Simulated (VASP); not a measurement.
# Sr3Sn4O11 in VASP: relaxation of the atoms with r2SCAN

Aim: the relaxation of the atoms of Sr3Sn4O11 with r2SCAN.

All numbers are computed with VASP 6.6.1; they aren't measurements. Logs are shortened: lines on timing, memory, paths and dates and some standing lists are left out, and cuts for length are marked.

## 1. The cell of the first run

The cell holds a slab with vacuum, 18 atoms: a = 4.030 Å, b = 4.030 Å, c = 30.090 Å, α = 90.00°, β = 90.00°, γ = 90.00°.

## 2. Relaxation of the atoms, r2SCAN

File POSCAR:

```
Sr3Sn4O11
1.0
    4.0300000000      0.0000000000      0.0000000000
    0.0000000000      4.0300000000      0.0000000000
    0.0000000000      0.0000000000     30.0900000000
Sn O Sr
4 11 3
Direct
    0.5000000000      0.5000000000      0.2991026919
    0.5000000000      0.5000000000      0.4330342306
    0.5000000000      0.5000000000      0.5669657694
    0.5000000000      0.5000000000      0.7008973081
    0.0000000000      0.5000000000      0.2991026919
    0.5000000000      0.0000000000      0.2991026919
    0.5000000000      0.5000000000      0.3660684613
    0.0000000000      0.5000000000      0.4330342306
    0.5000000000      0.0000000000      0.4330342306
    0.5000000000      0.5000000000      0.5000000000
    0.0000000000      0.5000000000      0.5669657694
    0.5000000000      0.0000000000      0.5669657694
    0.5000000000      0.5000000000      0.6339315387
    0.0000000000      0.5000000000      0.7008973081
    0.5000000000      0.0000000000      0.7008973081
    0.0000000000      0.0000000000      0.3660684613
    0.0000000000      0.0000000000      0.5000000000
    0.0000000000      0.0000000000      0.6339315387
```

File INCAR.step1:

```
PREC     = Accurate       # precision mode
ENCUT    = 580            # plane-wave cutoff, eV
ISMEAR   = 0              # smearing method
SIGMA    = 0.01           # smearing width, eV
LREAL    = F              # projectors in reciprocal space
LASPH    = T              # aspherical terms in the spheres
NELM     = 120            # most SCF steps
LDIPOL   = T            
IDIPOL   = 3            
DIPOL    = 0.5 0.5 0.500
GGA      = PE             # functional
ALGO     = Normal         # electronic algorithm
EDIFF    = 1E-5           # SCF threshold, eV
LWAVE    = T              # write WAVECAR
LCHARG   = F              # write CHGCAR
GGA_COMPAT= F            
IBRION   = 2              # ionic algorithm
EDIFFG   = -0.01          # ionic threshold
NELMIN   = 4            
NSW      = 100            # ionic steps
NELMDL   = -8           
KPAR     = 8
```

File INCAR.step2:

```
PREC     = Accurate       # precision mode
ENCUT    = 580            # plane-wave cutoff, eV
EDIFF    = 1E-7           # SCF threshold, eV
ISMEAR   = 0              # smearing method
SIGMA    = 0.01           # smearing width, eV
LREAL    = F              # projectors in reciprocal space
LASPH    = T              # aspherical terms in the spheres
NELM     = 120            # most SCF steps
ALGO     = Normal         # electronic algorithm
ISIF     = 2              # what is computed and relaxed
LWAVE    = F              # write WAVECAR
LCHARG   = F              # write CHGCAR
LDIPOL   = T            
IDIPOL   = 3            
DIPOL    = 0.5 0.5 0.500
METAGGA  = R2SCAN         # meta-GGA
LMIXTAU  = T            
IBRION   = 2              # ionic algorithm
NSW      = 100            # ionic steps
EDIFFG   = -0.003         # ionic threshold
ISTART   = 1            
GGA_COMPAT= F            
NELMIN   = 4            
KPAR     = 8
```

File KPOINTS:

```
Automatic mesh
0
Gamma
  6 6 1
```

Potentials or basis: VASP PAW PBE potentials, release 64 (Sn_d, O, Sr_sv).

The run is started by

```bash
cat potpaw_PBE.64/Sn_d/POTCAR potpaw_PBE.64/O/POTCAR potpaw_PBE.64/Sr_sv/POTCAR > POTCAR
cp INCAR.step1 INCAR
mpirun -np 8 vasp_std > vasp.out
cp INCAR.step2 INCAR
mpirun -np 8 vasp_std > vasp.out
```

OUTCAR:

```text
PREC = Accurate
   ENCUT = 580
   EDIFF = 1E-7
   ISMEAR = 0
   LREAL = F
   LASPH = T
   NELM = 120
   ISIF = 2
   METAGGA = R2SCAN
   IBRION = 2
   NSW = 100
   EDIFFG = -0.003
   ISTART = 1
   NELMIN = 4

 ion  position               nearest neighbor table
   1  0.500  0.500  0.299-   5 2.02   6 2.02   6 2.02   5 2.02   7 2.02  16 3.49  16 3.49  16 3.49
                            16 3.49
   2  0.500  0.500  0.433-   7 2.01   8 2.02   9 2.02   9 2.02   8 2.02  10 2.02  16 3.49  16 3.49
                            16 3.49  16 3.49  17 3.49  17 3.49  17 3.49  17 3.49
   3  0.500  0.500  0.567-  13 2.01  12 2.02  11 2.02  12 2.02  11 2.02  10 2.02  18 3.49  18 3.49
                            18 3.49  18 3.49  17 3.49  17 3.49  17 3.49  17 3.49
   4  0.500  0.500  0.701-  14 2.02  15 2.02  15 2.02  14 2.02  13 2.02  18 3.49  18 3.49  18 3.49
                            18 3.49
   5  0.000  0.500  0.299-   1 2.02   1 2.02  16 2.85  16 2.85
   6  0.500  0.000  0.299-   1 2.02   1 2.02  16 2.85  16 2.85
   7  0.500  0.500  0.366-   2 2.01   1 2.02  16 2.85  16 2.85  16 2.85  16 2.85
   8  0.000  0.500  0.433-   2 2.02   2 2.02  16 2.85  16 2.85  17 2.85  17 2.85
   9  0.500  0.000  0.433-   2 2.02   2 2.02  16 2.85  16 2.85  17 2.85  17 2.85
  10  0.500  0.500  0.500-   2 2.02   3 2.02  17 2.85  17 2.85  17 2.85  17 2.85
  11  0.000  0.500  0.567-   3 2.02   3 2.02  18 2.85  18 2.85  17 2.85  17 2.85
  12  0.500  0.000  0.567-   3 2.02   3 2.02  18 2.85  18 2.85  17 2.85  17 2.85
  13  0.500  0.500  0.634-   3 2.01   4 2.02  18 2.85  18 2.85  18 2.85  18 2.85
  14  0.000  0.500  0.701-   4 2.02   4 2.02  18 2.85  18 2.85
  15  0.500  0.000  0.701-   4 2.02   4 2.02  18 2.85  18 2.85
  16  0.000  0.000  0.366-   8 2.85   9 2.85   8 2.85   9 2.85   7 2.85   7 2.85   7 2.85   7 2.85
                             6 2.85   5 2.85   6 2.85   5 2.85   2 3.49   2 3.49   2 3.49   2 3.49
  17  0.000  0.000  0.500-  10 2.85  10 2.85  10 2.85  10 2.85  12 2.85   8 2.85   9 2.85  11 2.85
                             9 2.85   8 2.85  12 2.85  11 2.85   2 3.49   3 3.49   3 3.49   3 3.49
  18  0.000  0.000  0.634-  11 2.85  12 2.85  11 2.85  12 2.85  13 2.85  13 2.85  13 2.85  13 2.85
                            14 2.85  15 2.85  15 2.85  14 2.85   3 3.49   3 3.49   3 3.49   3 3.49

  LATTYP: Found a simple tetragonal cell.
 ALAT       =     4.0300000000
 C/A-ratio  =     7.4665012407

  Lattice vectors:

 A1 = (   4.0300000000,   0.0000000000,   0.0000000000)
 A2 = (   0.0000000000,   4.0300000000,   0.0000000000)
 A3 = (   0.0000000000,   0.0000000000,  30.0900000000)

Analysis of symmetry for initial positions (statically):
=====================================================================
 Subroutine PRICEL returns:
 Original cell was already a primitive cell.

 Routine SETGRP: Setting up the symmetry group for a
 simple tetragonal supercell.

 Subroutine GETGRP returns: Found 16 space group operations
 (whereof 16 operations were pure point group operations)
 out of a pool of 16 trial point group operations.

The static configuration has the point symmetry D_4h.

Analysis of symmetry for dynamics (positions and initial velocities):
=====================================================================
 Subroutine PRICEL returns:
 Original cell was already a primitive cell.

 Routine SETGRP: Setting up the symmetry group for a
 simple tetragonal supercell.

 Subroutine GETGRP returns: Found 16 space group operations
 (whereof 16 operations were pure point group operations)
 out of a pool of 16 trial point group operations.

The dynamic configuration has the point symmetry D_4h.

 Subroutine INISYM returns: Found 16 space group operations
 (whereof 16 operations are pure point group operations),
 and found     1 'primitive' translations

----------------------------------------------------------------------------------------

                                     Primitive cell

  volume of cell :     488.6887

  direct lattice vectors                    reciprocal lattice vectors
     4.030000000  0.000000000  0.000000000     0.248138958  0.000000000  0.000000000
     0.000000000  4.030000000  0.000000000     0.000000000  0.248138958  0.000000000
     0.000000000  0.000000000 30.090000000     0.000000000  0.000000000  0.033233632

  length of vectors
     4.030000000  4.030000000 30.090000000     0.248138958  0.248138958  0.033233632

  position of ions in fractional coordinates (direct lattice)
[... 91 lines left out ...]
   LNONCOLLINEAR =      F non collinear calculations
   LSORBIT =      F    spin-orbit coupling
   LASPH  =      T    aspherical Exc in radial PAW
   ENCUT  =  580.0 eV  42.63 Ry    6.53 a.u.   7.91  7.91 59.09*2*pi/ulx,y,z
   NELM   =    120;   NELMIN=  4; NELMDL=  0     # of ELM steps
   EDIFF  = 0.1E-06   stopping-criterion for ELM
   LREAL  =      F    real-space projection
   EDIFFG = -.3E-02   stopping-criterion for IOM
   NSW    =    100    number of steps for IOM
   IBRION =      2    ionic relax: 0-MD 1-quasi-New 2-CG
   NFREE  =      1    steps in history (QN), initial steepest desc. (CG)
   ISIF   =      2    stress and relaxation
   ISYM   =      2    0-nonsym 1-usesym 2-fastsym
   POTIM  = 0.5000    time-step for ionic-motion
   TEBEG  =    0.0;   TEEND  =   0.0 temperature during run
   PSTRESS=    0.0 pullay stress
   NELECT =     152.0000    total number of electrons
   NUPDOWN=      -1.0000    fix difference up-down
   EMIN   =  10.00;   EMAX   =-10.00  energy-range for DOS
   EFERMI =   0.00;   METHOD = LEGACY
   ISMEAR =     0;   SIGMA  =   0.01  broadening in eV -4-tet -1-fermi 0-gaus
   EFERMI_NEDOS =   21; number of points for ismear=-14 and -15
   IALGO  =     38    algorithm
   IMIX   =      4    mixing-type and parameters
     AMIX     =   0.40;   BMIX     =  1.00
     AMIX_MAG =   1.60;   BMIX_MAG =  1.00
  volume/ion in A,a.u.               =      27.15       183.21
  Fermi-wavevector in a.u.,A,eV,Ry     =   1.109205  2.096094 16.739743  1.230336
  Thomas-Fermi vector in A             =   2.245742
   LORBIT       =      0    0 simple, 1 ext, 2 COOP (PROOUT), +10 PAW based schemes
   METAGGA = R2SCAN    functional components
   LHFCALC =     F    Hartree Fock is set to
   AEXX    =    0.0000 exact exchange contribution
   IVDW    =     0    specifies the selected vdW correction
   LEPSILON=     F    determine dielectric tensor
   LRPA    =     F    only Hartree local field effects (RPA)
 conjugate gradient relaxation of ions
 non-spin polarized calculation
 Gauss-broadening in eV      SIGMA  =   0.01
  energy-cutoff  :      580.00
  volume of cell :      488.69
 maximum number of plane-waves:     15559
 NGX is ok and might be reduce to    32
   NGX = 15   NGY = 15   NGZ =119

--------------------------------------- Ionic step        1  -------------------------------------------

 number of electron     152.0000051 magnetization

 Free energy of the ion-electron system (eV)
  ---------------------------------------------------
  ext. energy  EPLUGINS =         0.00000000
  ---------------------------------------------------
  free energy    TOTEN  =      -249.41242430 eV

  energy without entropy =     -249.41242430  energy(sigma->0) =     -249.41242430

------------------------ aborting loop because EDIFF is reached ----------------------------------------

  FORCE on cell =-STRESS in cart. coord.  units (eV):
  Direction    XX          YY          ZZ          XY          YZ          ZX
  --------------------------------------------------------------------------------------
  -------------------------------------------------------------------------------------
  Total        0.4508852      0.4508852      3.1248750      0.0000000     -0.0000000     -0.0000000
  in kB        1.4782378      1.4782378     10.2449763      0.0000000     -0.0000000     -0.0000000
  external PRESSURE =       4.4004840 kB  Pullay stress =       0.0000000 kB
[... 137 lines left out ...]
  FREE ENERGIE OF THE ION-ELECTRON SYSTEM (eV)
  ---------------------------------------------------
  free  energy   TOTEN  =      -249.4390017626 eV

  energy  without entropy=     -249.4390017626  energy(sigma->0) =     -249.43900176

[... ionic steps 4 to 24 ...]

--------------------------------------- Ionic step       25  -------------------------------------------

 number of electron     152.0000051 magnetization

 dipolmoment           0.000000      0.000000      0.000000 electrons x Angstroem

------------------------ aborting loop because EDIFF is reached ----------------------------------------

  FORCE on cell =-STRESS in cart. coord.  units (eV):
  Direction    XX          YY          ZZ          XY          YZ          ZX
  --------------------------------------------------------------------------------------
  -------------------------------------------------------------------------------------
  Total       -0.2521983     -0.2521983     -0.3470545      0.0000000     -0.0000000     -0.0000000
  in kB       -0.8268380     -0.8268380     -1.1378262      0.0000000     -0.0000000     -0.0000000
  external PRESSURE =      -0.9305007 kB  Pullay stress =       0.0000000 kB
[... 91 lines left out ...]
--------------------------------------- Ionic step       27  -------------------------------------------

 number of electron     152.0000051 magnetization

 dipolmoment           0.000000      0.000000     -0.000000 electrons x Angstroem

 Free energy of the ion-electron system (eV)
  ---------------------------------------------------
  ext. energy  EPLUGINS =         0.00000000
  ---------------------------------------------------
  free energy    TOTEN  =      -249.46929326 eV

  energy without entropy =     -249.46929326  energy(sigma->0) =     -249.46929326

 E-fermi :  -0.5054     XC(G=0):  -6.0095

 val. band max:       -0.5660502250   @ k =   0.5000   0.5000   0.0000
 cond. band min:       0.4029050744   @ k =   0.0000   0.0000   0.0000
 fundamental gap:      0.9689552994
 Fermi energy:        -0.5054036200

 k-point     1 :       0.0000    0.0000    0.0000
  band No.  band energies     occupation
      1     -34.8470      2.00000
      2     -34.7797      2.00000
      3     -34.7795      2.00000
      4     -22.5033      2.00000
      5     -22.5033      2.00000
      6     -22.3512      2.00000
[... 899 lines left out ...]
     87       7.3061      0.00000
     88       7.9680      0.00000
 [bands above 88 left out]

------------------------ aborting loop because EDIFF is reached ----------------------------------------

 vacuum level on the upper side and lower side of the slab       (xc-potential included)        -0.018        -0.018

  FORCE on cell =-STRESS in cart. coord.  units (eV):
  Direction    XX          YY          ZZ          XY          YZ          ZX
  --------------------------------------------------------------------------------------
  -------------------------------------------------------------------------------------
  Total       -0.2537668     -0.2537668     -0.3529087      0.0000000     -0.0000000      0.0000000
  in kB       -0.8319805     -0.8319805     -1.1570193      0.0000000     -0.0000000      0.0000000
  external PRESSURE =      -0.9403268 kB  Pullay stress =       0.0000000 kB
[... 33 lines left out ...]
  FREE ENERGIE OF THE ION-ELECTRON SYSTEM (eV)
  ---------------------------------------------------
  free  energy   TOTEN  =      -249.4692932603 eV

  energy  without entropy=     -249.4692932603  energy(sigma->0) =     -249.46929326

 reached required accuracy - stopping structural energy minimisation

 vacuum level on the upper side and lower side of the slab         4.780         4.780
```

Wall time 2.4 h (8 MPI ranks of Intel Xeon 6975P-C (Granite Rapids), shared host); peak memory 1 GiB.

Results:

- Free energy: -249.4693 eV
- Energy gained by relaxing: 3.2 meV/atom
- Ionic steps: 27
- Band gap on the k mesh: 0.97 eV (least direct gap 1.95 eV)

Forces on the atoms (eV/Å):
```
Sn   0.000  0.000 -0.001
Sn   0.000  0.000 -0.002
Sn   0.000  0.000  0.002
Sn   0.000  0.000  0.001
O    0.000  0.000 -0.002
O    0.000  0.000 -0.002
O    0.000  0.000  0.002
O    0.000  0.000 -0.002
O    0.000  0.000 -0.002
O    0.000  0.000  0.000
O    0.000  0.000  0.002
O    0.000  0.000  0.002
O    0.000  0.000 -0.002
O    0.000  0.000  0.002
O    0.000  0.000  0.002
Sr   0.000  0.000 -0.001
Sr   0.000  0.000  0.000
Sr   0.000  0.000  0.001
```

The path:
| step | energy change (eV) | largest force (eV/Å) | pressure (GPa) |
| --- | --- | --- | --- |
| 1 | 0.0000 | 0.4502 | 0.44 |
| 2 | -0.0217 | 0.3493 | 0.45 |
| 3 | -0.0266 | 0.3840 | 0.48 |
| 4 | -0.0368 | 0.1300 | 0.45 |
| 5 | -0.0384 | 0.0954 | 0.44 |
| 6 | -0.0397 | 0.0847 | 0.43 |
| 7 | -0.0429 | 0.0706 | 0.41 |
| 8 | -0.0463 | 0.1031 | 0.36 |
| 9 | -0.0466 | 0.1222 | 0.34 |
| 10 | -0.0484 | 0.1005 | 0.31 |
| 11 | -0.0510 | 0.1812 | 0.24 |
| 12 | -0.0511 | 0.2088 | 0.21 |
| 13 | -0.0529 | 0.1509 | 0.16 |
| 14 | -0.0550 | 0.0802 | 0.03 |
| 15 | -0.0552 | 0.0712 | -0.02 |
| 16 | -0.0557 | 0.0371 | -0.03 |
| 17 | -0.0558 | 0.0712 | -0.04 |
| 18 | -0.0562 | 0.0494 | -0.05 |
| 19 | -0.0568 | 0.0193 | -0.08 |
| 20 | -0.0568 | 0.0338 | -0.09 |
| 21 | -0.0568 | 0.0078 | -0.09 |
| 22 | -0.0568 | 0.0118 | -0.09 |
| 23 | -0.0569 | 0.0078 | -0.09 |
| 24 | -0.0569 | 0.0054 | -0.09 |
| 25 | -0.0569 | 0.0106 | -0.09 |
| 26 | -0.0569 | 0.0069 | -0.09 |
| 27 | -0.0569 | 0.0022 | -0.09 |

Final structure:
```xyz
18
Lattice="4.0300 0.0000 0.0000 0.0000 4.0300 0.0000 0.0000 0.0000 30.0900" Properties=species:S:1:pos:R:3 pbc="T T T"
Sn    2.0150    2.0150    8.9497
Sn    2.0150    2.0150   13.0043
Sn    2.0150    2.0150   17.0857
Sn    2.0150    2.0150   21.1403
O     0.0000    2.0150    8.9562
O     2.0150    0.0000    8.9562
O     2.0150    2.0150   10.9565
O     4.0300    2.0150   12.9979
O     2.0150    0.0000   12.9979
O     2.0150    2.0150   15.0450
O     0.0000    2.0150   17.0921
O     2.0150    0.0000   17.0921
O     2.0150    2.0150   19.1335
O     0.0000    2.0150   21.1338
O     2.0150    0.0000   21.1338
Sr    0.0000    0.0000   10.9066
Sr    0.0000    0.0000   15.0450
Sr    0.0000    0.0000   19.1834
```

Levels at points of the mesh, in eV from the valence-band top:
```tsv
k point	band 74	band 75	band 76	band 77	band 78	band 79
(0.00, 0.00, 0.00)	-1.02	-0.98	-0.98	0.97	1.15	3.24
(0.50, 0.00, 0.00)	-0.94	-0.74	-0.38	3.76	3.76	6.46
(0.50, 0.50, 0.00)	-0.08	0.00	0.00	4.23	4.25	6.44
```

Caveat: the PAW data sets were made with another functional, which shifts forces and pressure a little; spin-orbit coupling is left out, which moves the levels of the heavy elements.
